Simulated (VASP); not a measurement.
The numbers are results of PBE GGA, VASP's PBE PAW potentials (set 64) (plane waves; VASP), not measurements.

The input files of a VASP run:

### INCAR
```
GGA = PE   # PBE
ENCUT = 400
NELM = 100   # most electronic steps
LREAL = .FALSE.   # projection in real space or not
LCHARG = .FALSE.
LWAVE = .FALSE.
EDIFF = 1E-6   # SCF stop (eV)
SIGMA = 0.1   # width (eV)
ISMEAR = 1   # Methfessel-Paxton
ALGO = Normal
SYSTEM = Be
PREC = Accurate
ISIF = 2
LASPH = .TRUE.   # aspherical one-centre terms
```

### KPOINTS
```
Automatic mesh
0
Gamma
16 16 9
0 0 0
```

### POSCAR
```
Be
1
    1.1687560000    -1.9896340000     0.0000000000
    1.1687560000     1.9896340000     0.0000000000
    0.0000000000     0.0000000000     3.5425540000
Be
2
Direct
  0.3333330000   0.6666670000   0.2500000000
  0.6779650000   0.3446310000   0.7500000000
```

POTCAR, in this order: Be (PBE.64 set). Program: vasp_std.

Output

OSZICAR:
```
       N       E                     dE             d eps       ncg     rms          rms(c)
DAV:   1    -0.378871496199E+01   -0.37887E+01   -0.15281E+03  7920   0.441E+02
DAV:   2    -0.755371536372E+01   -0.37650E+01   -0.36533E+01 12126   0.517E+01
DAV:   3    -0.757654246450E+01   -0.22827E-01   -0.22820E-01  9768   0.382E+00
DAV:   4    -0.757656481695E+01   -0.22352E-04   -0.22352E-04 11616   0.114E-01
DAV:   5    -0.757656485050E+01   -0.33551E-07   -0.32815E-07  9768   0.178E-03    0.119E+00
DAV:   6    -0.753455099927E+01    0.42014E-01   -0.54863E-03  9054   0.103E+00    0.727E-01
DAV:   7    -0.751718021774E+01    0.17371E-01   -0.64044E-03  9246   0.108E+00    0.262E-02
DAV:   8    -0.751716219411E+01    0.18024E-04   -0.13913E-05 11274   0.425E-02    0.871E-03
DAV:   9    -0.751716116380E+01    0.10303E-05   -0.25445E-06  9672   0.200E-02    0.910E-04
DAV:  10    -0.751716105794E+01    0.10586E-06   -0.41754E-09  6132   0.682E-04
   1 F= -.75171611E+01 E0= -.75171436E+01  d E =-.524359E-04
```

**OUTCAR**
```
------------------------ aborting loop because EDIFF is reached ----------------------------------------
  FORCE on cell =-STRESS in cart. coord.  units (eV):
  Direction    XX          YY          ZZ          XY          YZ          ZX
  --------------------------------------------------------------------------------------
  Total       -0.9869470     -0.4563639      0.1550793     -0.0428477      0.0000000      0.0000000
  in kB      -95.9756103    -44.3790857     15.0806828     -4.1667181      0.0000000      0.0000000
  external PRESSURE =     -41.7580044 kB  Pullay stress =       0.0000000 kB
  volume of cell :       16.48
      direct lattice vectors                 reciprocal lattice vectors
     1.168756000 -1.989634000  0.000000000     0.427805290 -0.251302501  0.000000000
     1.168756000  1.989634000  0.000000000     0.427805290  0.251302501  0.000000000
     0.000000000  0.000000000  3.542554000     0.000000000  0.000000000  0.282282218
 POSITION                                       TOTAL-FORCE (eV/Angst)
 -----------------------------------------------------------------------------------
      1.16876      0.66321      0.88564         0.094954      0.033580      0.000000
      1.19517     -0.66321      2.65692        -0.094954     -0.033580      0.000000
 -----------------------------------------------------------------------------------
    total drift:                                0.000000     -0.000000     -0.000000
  FREE ENERGIE OF THE ION-ELECTRON SYSTEM (eV)
  ---------------------------------------------------
  free  energy   TOTEN  =        -7.5171610579 eV

  energy  without entropy=       -7.5171086220  energy(sigma->0) =       -7.51714358
```
(Selected blocks of OUTCAR.)

OUTCAR:
```
 val. band max:        6.6173511634   @ k =   0.1250   0.3125   0.0000

 cond. band min:       6.6912220066   @ k =   0.5000   0.2500   0.1111


 Fermi energy:         6.6827530589

 k-point     1 :       0.0000    0.0000    0.0000
  band No.  band energies     occupation
      1      -4.4314      2.00000
      2       2.6730      2.00000
      3       8.1735     -0.00000
      4      21.3916      0.00000
      5      21.8065      0.00000
      6      24.2724      0.00000

 k-point     2 :       0.0625   -0.0000    0.0000
  band No.  band energies     occupation
      1      -4.3238      2.00000
      2       2.8119      2.00000
      3       8.2026     -0.00000
      4      20.5475      0.00000
      5      21.1178      0.00000
      6      24.5176      0.00000

 k-point     3 :      -0.0000    0.0625    0.0000
  band No.  band energies     occupation
      1      -4.3237      2.00000
      2       2.8115      2.00000
      3       8.2044     -0.00000
      4      20.5983      0.00000
      5      21.0446      0.00000
      6      24.4261      0.00000

 k-point     4 :       0.1250   -0.0000    0.0000
  band No.  band energies     occupation
      1      -4.0007      2.00000
      2       3.2278      2.00000
      3       8.2766     -0.00000
      4      18.5394      0.00000
      5      19.8938      0.00000
      6      24.5478      0.00000

 k-point     5 :      -0.0000    0.1250    0.0000
  band No.  band energies     occupation
      1      -4.0004      2.00000
      2       3.2263      2.00000
      3       8.2850     -0.00000
      4      18.5378      0.00000
      5      19.8384      0.00000
      6      24.4859      0.00000

 k-point     6 :       0.1875   -0.0000    0.0000
  band No.  band energies     occupation
      1      -3.4618      2.00000
      2       3.9192      2.00000
      3       8.3371     -0.00000
      4      16.2233      0.00000
      5      18.6654      0.00000
      6      24.1343      0.00000
...
```

The compound is Be in the hcp structure. The cell was not relaxed at this level, atoms are displaced from their ideal sites.
